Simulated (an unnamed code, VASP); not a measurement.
# P (blue phosphorene, 1 layer) in two plane-wave programs, part 2 of 2

One calculation is typed for both programs; each brings its own data sets. How far apart do they land? Of the first pair: The structure shown is the start of the unnamed-code relaxation below; VASP solves that cell, so the two are compared at the walk's first step.

VASP 6.6.1 and the unnamed code.

So far: Set-up; the unnamed code: relaxation, PBE; VASP: single point, PBE, start cell, pair 1.

## (3) VASP: single point, PBE, start cell, pair 1 (continued)

Level of this step: PBE; plane waves and PAW (P) (VASP).

Numbers of over 12 decimals in the logs are rounded to 6 here.

Parts of OUTCAR (step 3):

```text
ion  position               nearest neighbor table
   1  0.667  0.333  0.462-   2 2.26   2 2.26   2 2.26
   2  0.333  0.667  0.538-   1 2.26   1 2.26   1 2.26

  LATTYP: Found a hexagonal cell.
 ALAT       =     3.2800000000
 C/A-ratio  =     4.9512195122

 Subroutine GETGRP returns: Found 12 space group operations
 (whereof 12 operations were pure point group operations)

The static configuration has the point symmetry D_3d.

 Found     19 irreducible k-points:

   k-points           NKPTS =     19   k-points in BZ     NKDIM =     19   number of bands    NBANDS=     11

   dimension x,y,z NGX =    24 NGY =   24 NGZ =  108
   dimension x,y,z NGXF=    48 NGYF=   48 NGZF=  216

   ENCUT  =  400.0 eV  29.40 Ry    5.42 a.u.   5.35  5.35 26.48*2*pi/ulx,y,z

   NELECT =      10.0000    total number of electrons

 k-points in reciprocal lattice and weights: Automatic mesh
   0.00000000  0.00000000  0.00000000       0.007
   0.08333333 -0.00000000  0.00000000       0.042
   0.16666667  0.00000000  0.00000000       0.042
   0.25000000  0.00000000  0.00000000       0.042
   0.33333333 -0.00000000  0.00000000       0.042
   0.41666667  0.00000000  0.00000000       0.042
   0.50000000  0.00000000  0.00000000       0.021
   0.08333333  0.08333333  0.00000000       0.042
   0.16666667  0.08333333  0.00000000       0.083
[...]
0.33333333  0.25000000  0.00000000       0.083
   0.33333333  0.33333333  0.00000000       0.014

 dipolmoment           0.000000      0.000000      0.000000 electrons x Angstroem

 average (electrostatic) potential at core
       1 -91.3608       2 -91.3608

 E-fermi :  -2.3114

 k-point     1 :       0.0000    0.0000    0.0000
  band No.  band energies     occupation
      1     -17.3822      2.00000
      2      -9.7020      2.00000
      3      -3.6990      2.00000
      4      -3.4066      2.00000
      5      -3.4066      2.00000
      6       0.5190      0.00000
      7       0.6223      0.00000
      8       0.6223      0.00000
      9       2.0910      0.00000
     10       2.5273      0.00000
    ...

 k-point     2 :       0.0833   -0.0000    0.0000
  band No.  band energies     occupation
      1     -17.2704      2.00000
      2      -9.6277      2.00000
      3      -4.2869      2.00000
      4      -3.6545      2.00000
      5      -3.6342      2.00000
      6       0.3078      0.00000
      7       0.9385      0.00000
      8       1.3700      0.00000
      9       2.2359      0.00000
     10       2.6429      0.00000
    ...

 k-point     3 :       0.1667    0.0000    0.0000
  band No.  band energies     occupation
      1     -16.9374      2.00000
      2      -9.4503      2.00000
      3      -5.8700      2.00000
      4      -4.1900      2.00000
      5      -3.4705      2.00000
      6      -0.3610      0.00000
      7       1.5752      0.00000
      8       2.3364      0.00000
      9       2.6326      0.00000
     10       3.0756      0.00000
    ...

  Total       -0.0524968     -0.0524967     -0.0760786      0.0000000     -0.0000000      0.0000000
  in kB       -0.5558770     -0.5558769     -0.8055800      0.0000000     -0.0000000      0.0000000
  external PRESSURE =      -0.6391113 kB  Pullay stress =       0.0000000 kB

  energy-cutoff  :      400.00
  volume of cell :      151.31
      direct lattice vectors                 reciprocal lattice vectors
     3.280000000  0.000000000  0.000000000     0.304878049  0.176021444  0.000000000
    -1.640000000  2.840563000  0.000000000     0.000000000  0.352042887  0.000000000
     0.000000000  0.000000000 16.240000000     0.000000000  0.000000000  0.061576355

 POSITION                                       TOTAL-FORCE (eV/Angst)
 -----------------------------------------------------------------------------------
      1.64000      0.94685      7.50000        -0.000000      0.000000      0.059115
      0.00000      1.89371      8.74000         0.000000      0.000000     -0.059115
 -----------------------------------------------------------------------------------
    total drift:                                0.000000     -0.000000      0.000000

  FREE ENERGIE OF THE ION-ELECTRON SYSTEM (eV)
  ---------------------------------------------------
  free  energy   TOTEN  =       -10.7328077300 eV

  energy  without entropy=      -10.7328077290  energy(sigma->0) =      -10.73280773

 vacuum level on the upper side and lower side of the slab         2.864         2.864

 total charge
# of ion       s       p       d       tot
------------------------------------------
    1        1.096   1.354   0.000   2.450
    2        1.096   1.354   0.000   2.450
--------------------------------------------------
tot          2.192   2.708   0.000   4.900

[... 3 further parts left out ...]
```

## (4) Side by side

Known differences besides the potentials themselves: the cutoff is 420 eV in the unnamed code and 400 eV in VASP. Total energies have different zeros and are not compared.

Forces (eV/Å; atoms numbered as in POSCAR):

```tsv
atom	unnamed code x, y, z	VASP x, y, z
P1	0.000, 0.000, -0.026	0.000, 0.000, 0.059
P2	0.000, 0.000, 0.026	0.000, 0.000, -0.059
```

The forces differ by 49 meV/Å r.m.s., which is 144.7 % of the r.m.s. force of 0.034 eV/Å (both taken over all components). Where the cell holds vacuum, a pressure given here is an average over it and none of the material.

## (5) the unnamed code: relaxation, PBE

This run makes the geometry at which the two programs are then compared.

The structure compared here is the end of the unnamed-code relaxation.

This is the run of step 2 again, met here at its other cell.

## (6) VASP: single point, PBE, cell relaxed in part, pair 2

The same cell, functional, mesh and smearing now go to VASP, with its own data sets.

INCAR reads:

```
SYSTEM = P
PREC = Accurate
ENCUT = 500
EDIFF = 1E-06
NELM = 120
ISMEAR = -1
SIGMA = 0.05
LREAL = .FALSE.
ALGO = Normal
GGA = PE
NBANDS = 11
LORBIT = 11
LWAVE = .FALSE.
LCHARG = .FALSE.
ISIF = 2
LDIPOL = .TRUE.
IDIPOL = 3
DIPOL = 0.5 0.5 0.5
LVHAR = .TRUE.
LASPH = .TRUE.
GGA_COMPAT = .FALSE.
EFERMI = MIDGAP
NELMDL = -8
```

POSCAR reads:

```
P
1.0
    3.2795377000      0.0000000000      0.0000000000
   -1.6397688500      2.8401629608      0.0000000000
    0.0000000000      0.0000000000     16.2400000000
P
2
Direct
    0.6666666667      0.3333333333      0.4617630531
    0.3333333333      0.6666666667      0.5382369469
```

KPOINTS reads:

```
Automatic mesh
0
Gamma
12 12 1
0 0 0
```

Potentials, in the order of the species: P (PBE family, release 64).

Run with:

```console
mpirun -np 1 vasp_std
```

The log of the run:

```text
[... set-up lines as in an earlier step ...]
 entering main loop
       N       E                     dE             d eps       ncg     rms          rms(c)
DAV:   1     0.553853530576E+02    0.55385E+02   -0.32706E+03   418   0.620E+02
DAV:   2    -0.569455570547E+01   -0.61080E+02   -0.55803E+02   628   0.108E+02
DAV:   3    -0.107435955168E+02   -0.50490E+01   -0.50243E+01   559   0.381E+01
DAV:   4    -0.108268898132E+02   -0.83294E-01   -0.83255E-01   573   0.579E+00
[...]
DAV:  20    -0.107328392018E+02   -0.31557E-05   -0.74425E-08   517   0.115E-03    0.399E-03
DAV:  21    -0.107328414497E+02   -0.22479E-05   -0.10126E-07   464   0.142E-03    0.119E-03
DAV:  22    -0.107328416764E+02   -0.22662E-06   -0.71839E-09   387   0.519E-04
   1 F= -.10732842E+02 E0= -.10732842E+02  d E =-.100320E-08
```

Hardware: 1 MPI rank of Intel Xeon 6975P-C (Granite Rapids), shared host.

From OUTCAR (step 6):

```text
  Total       -0.0626833     -0.0626833     -0.1197142      0.0000000      0.0000000      0.0000000
  in kB       -0.6639271     -0.6639271     -1.2679857      0.0000000      0.0000000      0.0000000
  external PRESSURE =      -0.8652800 kB  Pullay stress =       0.0000000 kB

 POSITION                                       TOTAL-FORCE (eV/Angst)
 -----------------------------------------------------------------------------------
      1.63977      0.94672      7.49903        -0.000000     -0.000000      0.090256
     -0.00000      1.89344      8.74097         0.000000      0.000000     -0.090256
 -----------------------------------------------------------------------------------
    total drift:                                0.000000     -0.000000      0.000000

  FREE ENERGIE OF THE ION-ELECTRON SYSTEM (eV)
  ---------------------------------------------------
  free  energy   TOTEN  =       -10.7328416764 eV

  energy  without entropy=      -10.7328416754  energy(sigma->0) =      -10.73284168

[... 1 part as in an earlier step ...]

[... 2 further parts left out ...]
[key lines of the parts left out:]
E-fermi :  -2.3072
```

## (7) Comparison

What differs besides the data sets and the points named for the pairs above, as far as they apply: the cutoff is 420 eV in the unnamed code and 500 eV in VASP; the unnamed code's pressure holds a Pulay correction, VASP's none. Total energies have different zeros and are not compared.

The two programs side by side:

```tsv
quantity	unnamed code	VASP	difference
pressure (GPa)	0.01	-0.09	+0.10
gap on the k mesh (eV)	1.931	1.975	-0.043
```

Forces (eV/Å; atoms numbered as in POSCAR):

```tsv
atom	unnamed code x, y, z	VASP x, y, z
P1	0.000, 0.000, 0.003	0.000, 0.000, 0.090
P2	0.000, 0.000, -0.003	0.000, 0.000, -0.090
```

The forces differ by 50 meV/Å r.m.s., where the r.m.s. force is 0.002 eV/Å in the unnamed code and 0.052 eV/Å in VASP: the atoms lie near their places of rest in the unnamed code, so a percentage would say little (all taken over all components). A gap on the mesh is an upper bound, since the band edges may lie between its points. Where the cell holds vacuum, a pressure given here is an average over it and none of the material.

## (8) What came out

```json
{
  "r.m.s. force difference (single point, PBE, start cell, pair 1)": "49 meV/Å",
  "r.m.s. force difference (single point, PBE, cell relaxed in part, pair 2)": "50 meV/Å",
  "difference in gap on the k mesh (single point, PBE, cell relaxed in part, pair 2)": "-0.043 eV"
}
```

The r.m.s. force difference is 50 meV/Å (single point, PBE, cell relaxed in part, pair 2), beyond the 12 meV/Å picked in this series as the mark of a large difference. What causes the difference of the single point, PBE, start cell, pair 1 pair stays open here. What causes the difference of the single point, PBE, cell relaxed in part, pair 2 pair stays open here. How closely two codes agree says nothing of how well the functional describes the real material.

[Lines on the potential files, build, host, timing and source positions are cut from VASP's logs without a mark.]

[Logs are printed without paths, hosts, clocks, repeated set-up lines and the standing remarks that a program may print on its own settings, such as how far it seeks lower states.]

[Hosts, paths, dates, database ids (printed as entryN), source tags and the programs' standing remarks are cut or masked in the printed files.]

[VASP runs that did not converge can be left out without a line of their own.]
